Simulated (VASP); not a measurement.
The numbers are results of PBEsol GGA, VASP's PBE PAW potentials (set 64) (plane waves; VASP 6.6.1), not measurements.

The input files of a VASP run:

**KPOINTS**
```
Automatic
0
Gamma
  9 9 5
0 0 0
```

**INCAR**
```
SYSTEM=SiC
PREC=Accurate; ENCUT=520; LREAL=.FALSE.
LASPH=.TRUE.
EDIFF=1E-7; NELM=100; ALGO=Normal
ISMEAR=0; SIGMA=0.01
GGA=PS
ISIF=2
LWAVE=.FALSE.; LCHARG=.FALSE.
DIPOL=0.123 0.137 0.151
LCALCPOL=.TRUE.
```

POSCAR:
```
SiC
1
    1.5385284524    -2.6648092055     0.0000000000
    1.5385284524     2.6648092055     0.0000000000
    0.0000000000     0.0000000000     5.0519806083
Si C
2 2
Direct
  0.6666670000   0.3333330000   0.4685692383
  0.3333330000   0.6666670000   0.9685692383
  0.6666670000   0.3333330000   0.9064307617
  0.3333330000   0.6666670000   0.4064307617
```

POTCAR, in this order: Si C (PBE.64 set). Program: vasp_std.

The run wrote:

OUTCAR:
```
 ion  position               nearest neighbor table
   1  0.667  0.333  0.469-   4 1.80   4 1.80   4 1.80   3 2.21   2 3.09   2 3.09   2 3.09   2 3.09
                             2 3.09   2 3.09
   2  0.333  0.667  0.969-   3 1.80   3 1.80   3 1.80   4 2.21   1 3.09   1 3.09   1 3.09   1 3.09
                             1 3.09   1 3.09
   3  0.667  0.333  0.906-   2 1.80   2 1.80   2 1.80   1 2.21
   4  0.333  0.667  0.406-   1 1.80   1 1.80   1 1.80   2 2.21
  LATTYP: Found a hexagonal cell.
 ALAT       =     3.0770566944
 C/A-ratio  =     1.6418224004
 Subroutine PRICEL returns:
 Original cell was already a primitive cell.
 Subroutine GETGRP returns: Found 12 space group operations
The static configuration has the point symmetry C_3v.
 The point group associated with its full space group is C_6v.
The dynamic configuration has the point symmetry C_3v.
 Subroutine INISYM returns: Found 12 space group operations
 Subroutine IBZKPT returns following result:
 Found     36 irreducible k-points:

 Following reciprocal coordinates:
            Coordinates               Weight
  0.000000  0.000000  0.000000      1.000000
  0.111111  0.000000  0.000000      6.000000
  0.222222  0.000000  0.000000      6.000000
  0.333333  0.000000  0.000000      6.000000
  0.444444  0.000000  0.000000      6.000000
  0.111111  0.111111  0.000000      6.000000
  0.222222  0.111111  0.000000     12.000000
  0.333333  0.111111  0.000000     12.000000
  0.444444  0.111111  0.000000      6.000000
  0.222222  0.222222  0.000000      6.000000
  0.333333  0.222222  0.000000     12.000000
  0.333333  0.333333  0.000000      2.000000
  0.000000  0.000000  0.200000      2.000000
  0.111111  0.000000  0.200000     12.000000
  0.222222  0.000000  0.200000     12.000000
  0.333333  0.000000  0.200000     12.000000
  0.444444  0.000000  0.200000     12.000000
  0.111111  0.111111  0.200000     12.000000
  0.222222  0.111111  0.200000     24.000000
  0.333333  0.111111  0.200000     24.000000
  0.444444  0.111111  0.200000     12.000000
  0.222222  0.222222  0.200000     12.000000
  0.333333  0.222222  0.200000     24.000000
  0.333333  0.333333  0.200000      4.000000
  0.000000  0.000000  0.400000      2.000000
  0.111111  0.000000  0.400000     12.000000
  0.222222  0.000000  0.400000     12.000000
  0.333333  0.000000  0.400000     12.000000
  0.444444  0.000000  0.400000     12.000000
  0.111111  0.111111  0.400000     12.000000
  0.222222  0.111111  0.400000     24.000000
  0.333333  0.111111  0.400000     24.000000
  0.444444  0.111111  0.400000     12.000000
  0.222222  0.222222  0.400000     12.000000
  0.333333  0.222222  0.400000     24.000000
  0.333333  0.333333  0.400000      4.000000
 Subroutine IBZKPT_HF returns following result:
   k-points           NKPTS =     36   k-points in BZ     NKDIM =     36   number of bands    NBANDS=     12
   number of dos      NEDOS =    301   number of ions     NIONS =      4
   total plane-waves  NPLWV =  23040
   dimension x,y,z NGX =    24 NGY =   24 NGZ =   40
   dimension x,y,z NGXF=    48 NGYF=   48 NGZF=   80
   ions per type =               2   2
   PREC   = accura    normal or accurate (medium, high low for compatibility)
   ISTART =      0    job   : 0-new  1-cont  2-samecut
   ICHARG =      2    charge: 1-file 2-atom 10-const
   ISPIN  =      1    spin polarized calculation?
   LNONCOLLINEAR =      F non collinear calculations
   LSORBIT =      F    spin-orbit coupling
   INIWAV =      1    electr: 0-lowe 1-rand  2-diag
   ENCUT  =  520.0 eV  38.22 Ry    6.18 a.u.   5.72  5.72  9.39*2*pi/ulx,y,z
   NELM   =    100;   NELMIN=  2; NELMDL= -5     # of ELM steps
   EDIFF  = 0.1E-06   stopping-criterion for ELM
...
```

### OSZICAR
```
       N       E                     dE             d eps       ncg     rms          rms(c)
DAV:   1     0.354203709268E+02    0.35420E+02   -0.74431E+03   864   0.119E+03
DAV:   2    -0.316726677155E+02   -0.67093E+02   -0.61545E+02  1252   0.191E+02
DAV:   3    -0.347631048288E+02   -0.30904E+01   -0.30652E+01  1144   0.406E+01
DAV:   4    -0.347998777523E+02   -0.36773E-01   -0.36748E-01  1060   0.515E+00
DAV:   5    -0.348005282695E+02   -0.65052E-03   -0.65032E-03  1108   0.651E-01    0.131E+01
DAV:   6    -0.309471962458E+02    0.38533E+01   -0.10915E+01  1056   0.212E+01    0.581E+00
DAV:   7    -0.308096837844E+02    0.13751E+00   -0.91922E-01  1096   0.650E+00    0.248E+00
DAV:   8    -0.307810333989E+02    0.28650E-01   -0.53154E-02  1004   0.171E+00    0.526E-01
DAV:   9    -0.307790012668E+02    0.20321E-02   -0.60769E-03  1096   0.581E-01    0.141E-01
DAV:  10    -0.307791159124E+02   -0.11465E-03   -0.43816E-04  1008   0.165E-01    0.497E-02
DAV:  11    -0.307791217511E+02   -0.58387E-05   -0.29801E-05  1088   0.486E-02    0.124E-02
DAV:  12    -0.307791214090E+02    0.34218E-06   -0.31010E-06  1032   0.132E-02    0.126E-03
DAV:  13    -0.307791215280E+02   -0.11903E-06   -0.29313E-07  1036   0.405E-03    0.113E-03
DAV:  14    -0.307791215396E+02   -0.11594E-07   -0.12946E-08   596   0.103E-03
   1 F= -.30779122E+02 E0= -.30779122E+02  d E =-.235685E-33
```

**OUTCAR**
```
------------------------ aborting loop because EDIFF is reached ----------------------------------------
  FORCE on cell =-STRESS in cart. coord.  units (eV):
  Direction    XX          YY          ZZ          XY          YZ          ZX
  --------------------------------------------------------------------------------------
  Total        3.1904334      3.1904329     -1.4901528      0.0000000      0.0000000      0.0000000
  in kB      123.3948254    123.3948029    -57.6339073      0.0000000      0.0000000      0.0000000
  external PRESSURE =      63.0519070 kB  Pullay stress =       0.0000000 kB
  volume of cell :       41.43
      direct lattice vectors                 reciprocal lattice vectors
     1.538528452 -2.664809206  0.000000000     0.324985865 -0.187630694  0.000000000
     1.538528452  2.664809206  0.000000000     0.324985865  0.187630694  0.000000000
     0.000000000  0.000000000  5.051980608     0.000000000  0.000000000  0.197942169
 POSITION                                       TOTAL-FORCE (eV/Angst)
 -----------------------------------------------------------------------------------
      1.53853     -0.88827      2.36720        -0.000000     -0.000000      2.299839
      1.53853      0.88827      4.89319         0.000000      0.000000      2.299839
      1.53853     -0.88827      4.57927        -0.000000      0.000000     -2.299839
      1.53853      0.88827      2.05328         0.000000     -0.000000     -2.299839
 -----------------------------------------------------------------------------------
    total drift:                                0.000000      0.000400     -0.000034
  FREE ENERGIE OF THE ION-ELECTRON SYSTEM (eV)
  ---------------------------------------------------
  free  energy   TOTEN  =       -30.7791215396 eV

  energy  without entropy=      -30.7791215396  energy(sigma->0) =      -30.77912154

            Ionic dipole moment: p[ion]=(    -6.40028    -0.59692     2.95036 ) |e| Angst

 Total electronic dipole moment: p[elc]=(    -0.00000     0.00001    -2.15332 ) |e| Angst
```
(Selected blocks of OUTCAR.)

The compound is SiC in the wurtzite structure, the rare 2H polytype. It was relaxed first.
